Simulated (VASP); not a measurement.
VASP runs on AgBr (space group Fm-3m) share one base input (PBE GGA, plane waves, VASP's PBE PAW potentials (set 64)) and change the settings named in each case.

INCAR:
```
# general
SYSTEM   =  AgBr
PREC     =  Accurate
ENCUT    =  300
LREAL    =  .FALSE.
LASPH    =  .TRUE.

# electronic loop
EDIFF    =  1E-6
NELM     =  100
ALGO     =  Normal
LMAXMIX  =  4

# smearing
ISMEAR   =  0
SIGMA    =  0.01

# functional
GGA      =  PE

# ions
ISIF     =  2

# output
LWAVE    =  .FALSE.
LCHARG   =  .FALSE.
```

File KPOINTS:
```
Automatic mesh
0
Gamma
8 8 8
0 0 0
```

**POSCAR**
```
AgBr
1.0
  0.0000000000   2.8233360000   2.8233360000
  2.8233360000   0.0000000000   2.8233360000
  2.8233360000   2.8233360000   0.0000000000
Ag Br
1 1
direct
  0.0000000000   0.0000000000   0.0000000000
  0.5000000000   0.5000000000   0.5000000000
```

POTCAR, in this order: Ag Br (PBE.64 set). Program: vasp_std.

```
change                                                                                                              E(σ→0) (eV/atom)  pressure (GPa)  gap on the mesh (eV)
------------------------------------------------------------------------------------------------------------------  ----------------  --------------  --------------------
base run                                                                                                                     -2.4678            5.00                  0.66
GGA = PS                                                                                                                     -2.8508            0.66                  0.49
GGA_COMPAT = .FALSE., LNONCOLLINEAR = .TRUE., LSORBIT = .TRUE., MAGMOM = 0.0 0.0 0.0 0.0 0.0 0.0, program vasp_ncl           -2.4918            5.00                  0.57
KPOINTS 2×2×2 Γ-centred mesh                                                                                                 -1.9225           12.85                  0.54
```
 Energies of different potentials or functionals have different zeros.

The structure comes from a computed database's AgBr entry; how it stands against other phases isn't given here. The cell was not relaxed at this level, its lattice was scaled by up to 2.5 %.
